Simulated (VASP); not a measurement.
Computed with PBE GGA with D3 dispersion (Becke-Johnson damping), VASP's PBE PAW potentials (set 64) (plane waves; VASP).

VASP ran on this input.

**KPOINTS**
```
Automatic mesh
0
Gamma
5 5 3
0 0 0
```

### POSCAR
```
PbI2
1.0
  4.5712043237   0.0000000000   0.0000000000
 -2.2856021618   3.9587792301   0.0000000000
  0.0000000000   0.0000000000   7.0008608845
Pb I
1 2
Cart
  0.0000000000   0.0000000000   0.0000000000
 -0.0000022856   2.6391874730   1.8803332320
  2.2856044475   1.3195917571   5.1205276525
```

INCAR:
```
# general
SYSTEM  = PbI2
PREC    = Accurate
ENCUT   = 480
LREAL   = .FALSE.
LASPH   = .TRUE.

# electronic loop
EDIFF   = 1E-6
NELM    = 100
ALGO    = Normal
LMAXMIX = 4

# smearing
ISMEAR  = 0
SIGMA   = 0.05

# functional
GGA     = PE
IVDW    = 12

# ions
IBRION  = 2
NSW     = 60
ISIF    = 3
EDIFFG  = -0.02

# output
LWAVE   = .FALSE.
LCHARG  = .FALSE.
```

POTCAR, in this order: Pb_d I (PBE.64 set). Program: vasp_std.

The resulting files:

File OSZICAR:
```
       N       E                     dE             d eps       ncg     rms          rms(c)
DAV:   1     0.229869413656E+03    0.22987E+03   -0.11556E+04   432   0.129E+03
DAV:   2     0.145215895455E+02   -0.21535E+03   -0.21093E+03   468   0.319E+02
DAV:   3    -0.802329860979E+01   -0.22545E+02   -0.21906E+02   564   0.113E+02
DAV:   4    -0.874166360219E+01   -0.71836E+00   -0.71776E+00   576   0.244E+01
DAV:   5    -0.875630643639E+01   -0.14643E-01   -0.14642E-01   552   0.308E+00    0.352E+00
DAV:   6    -0.856803132334E+01    0.18828E+00   -0.49032E-01   534   0.499E+00    0.239E+00
DAV:   7    -0.856423123932E+01    0.38001E-02   -0.18519E-01   510   0.225E+00    0.112E+00
DAV:   8    -0.856674144449E+01   -0.25102E-02   -0.24124E-02   452   0.149E+00    0.225E-01
DAV:   9    -0.856680226001E+01   -0.60816E-04   -0.32504E-03   474   0.472E-01    0.987E-02
DAV:  10    -0.856694302905E+01   -0.14077E-03   -0.41418E-04   452   0.166E-01    0.307E-02
DAV:  11    -0.856696396066E+01   -0.20932E-04   -0.53926E-05   516   0.453E-02    0.138E-02
DAV:  12    -0.856696473995E+01   -0.77929E-06   -0.11608E-05   488   0.209E-02    0.384E-03
DAV:  13    -0.856696480106E+01   -0.61106E-07   -0.84296E-07   326   0.602E-03
   1 F= -.94675356E+01 E0= -.94675356E+01  d E =-.946754E+01
       N       E                     dE             d eps       ncg     rms          rms(c)
DAV:   1    -0.856595255960E+01    0.10122E-02   -0.39358E-02   546   0.271E+00    0.186E-01
DAV:   2    -0.856493813427E+01    0.10144E-02   -0.20982E-03   556   0.652E-01    0.706E-02
DAV:   3    -0.856473936592E+01    0.19877E-03   -0.82757E-04   552   0.370E-01    0.310E-02
DAV:   4    -0.856474147255E+01   -0.21066E-05   -0.14758E-05   440   0.339E-02    0.255E-02
DAV:   5    -0.856474282778E+01   -0.13552E-05   -0.61690E-06   456   0.227E-02    0.822E-03
DAV:   6    -0.856474369629E+01   -0.86851E-06   -0.89547E-07   228   0.106E-02
   2 F= -.94676757E+01 E0= -.94676757E+01  d E =-.140169E-03
       N       E                     dE             d eps       ncg     rms          rms(c)
DAV:   1    -0.856387105989E+01    0.87177E-03   -0.77311E-02   548   0.379E+00    0.260E-01
DAV:   2    -0.856187810290E+01    0.19930E-02   -0.41225E-03   556   0.916E-01    0.990E-02
DAV:   3    -0.856148617402E+01    0.39193E-03   -0.16278E-03   554   0.519E-01    0.437E-02
DAV:   4    -0.856148944042E+01   -0.32664E-05   -0.28956E-05   440   0.475E-02    0.361E-02
DAV:   5    -0.856149098233E+01   -0.15419E-05   -0.12085E-05   556   0.316E-02    0.122E-02
DAV:   6    -0.856149222597E+01   -0.12436E-05   -0.18239E-06   272   0.147E-02    0.186E-03
DAV:   7    -0.856149231683E+01   -0.90863E-07   -0.27320E-07   222   0.479E-03
   3 F= -.94677446E+01 E0= -.94677446E+01  d E =-.209070E-03
       N       E                     dE             d eps       ncg     rms          rms(c)
DAV:   1    -0.856111636072E+01    0.37587E-03   -0.45962E-03   444   0.672E-01    0.375E-02
DAV:   2    -0.856108542687E+01    0.30934E-04   -0.22190E-04   464   0.157E-01    0.157E-02
DAV:   3    -0.856107663119E+01    0.87957E-05   -0.32510E-05   538   0.742E-02    0.640E-03
DAV:   4    -0.856107683260E+01   -0.20141E-06   -0.84146E-07   222   0.919E-03
   4 F= -.94678290E+01 E0= -.94678290E+01  d E =-.843684E-04
       N       E                     dE             d eps       ncg     rms          rms(c)
DAV:   1    -0.856012633533E+01    0.95030E-03   -0.41167E-02   442   0.201E+00    0.112E-01
DAV:   2    -0.855985479644E+01    0.27154E-03   -0.20004E-03   464   0.473E-01    0.467E-02
DAV:   3    -0.855977426488E+01    0.80532E-04   -0.29268E-04   534   0.223E-01    0.194E-02
DAV:   4    -0.855977387130E+01    0.39358E-06   -0.10101E-05   578   0.274E-02    0.142E-02
DAV:   5    -0.855977480745E+01   -0.93615E-06   -0.26177E-06   424   0.174E-02
   5 F= -.94680276E+01 E0= -.94680276E+01  d E =-.282927E-03
       N       E                     dE             d eps       ncg     rms          rms(c)
DAV:   1    -0.855831322851E+01    0.14606E-02   -0.16536E-01   442   0.401E+00    0.227E-01
DAV:   2    -0.855723373780E+01    0.10795E-02   -0.80662E-03   466   0.947E-01    0.938E-02
DAV:   3    -0.855691013911E+01    0.32360E-03   -0.11676E-03   530   0.446E-01    0.386E-02
DAV:   4    -0.855690606086E+01    0.40782E-05   -0.40829E-05   586   0.551E-02    0.283E-02
DAV:   5    -0.855690694051E+01   -0.87965E-06   -0.10554E-05   514   0.346E-02    0.807E-03
DAV:   6    -0.855690741301E+01   -0.47250E-06   -0.83556E-07   240   0.875E-03
   6 F= -.94681712E+01 E0= -.94681712E+01  d E =-.426579E-03
```

### OUTCAR
```
------------------------ aborting loop because EDIFF is reached ----------------------------------------
 Edisp (eV)   -0.91126
  FORCE on cell =-STRESS in cart. coord.  units (eV):
  Direction    XX          YY          ZZ          XY          YZ          ZX
  --------------------------------------------------------------------------------------
  Total       0.03036     0.03036    -0.01461     0.00000     0.00000     0.00000
  in kB       0.38793     0.38793    -0.18673     0.00000     0.00000     0.00000
  external pressure =        0.20 kB  Pullay stress =        0.00 kB
  volume of cell :      125.38
      direct lattice vectors                 reciprocal lattice vectors
     4.551789981 -0.000000000  0.000000000     0.219693792  0.126840265 -0.000000000
    -2.275894990  3.941965914 -0.000000000     0.000000000  0.253680529  0.000000000
     0.000000000 -0.000000000  6.987497062    -0.000000000  0.000000000  0.143112761
  FREE ENERGIE OF THE ION-ELECTRON SYSTEM (eV)
  ---------------------------------------------------
  free  energy   TOTEN  =        -9.4681712271 eV

  energy  without entropy=       -9.4681712271  energy(sigma->0) =       -9.46817123

 reached required accuracy - stopping structural energy minimisation
```
(Selected blocks of OUTCAR.)

CONTCAR:
```
PbI2
   1.00000000000000
     4.5517899809274827   -0.0000000000002456    0.0000000000000001
    -2.2758949904141663    3.9419659140221328   -0.0000000000000000
     0.0000000000000001   -0.0000000000000000    6.9874970624748034
  Pb              I
     1     2
Direct
     0.0000000000000000    0.0000000000000000    0.0000000000000000
     0.3333330000000032    0.6666669999999968    0.2709899486131108
     0.6666669999999968    0.3333330000000032    0.7290100513868891
```

The compound is PbI2 in the 1T layered structure. This run relaxes it. Symmetry was kept, so distortions that lower it aren't found. The start is the result of an earlier pass.
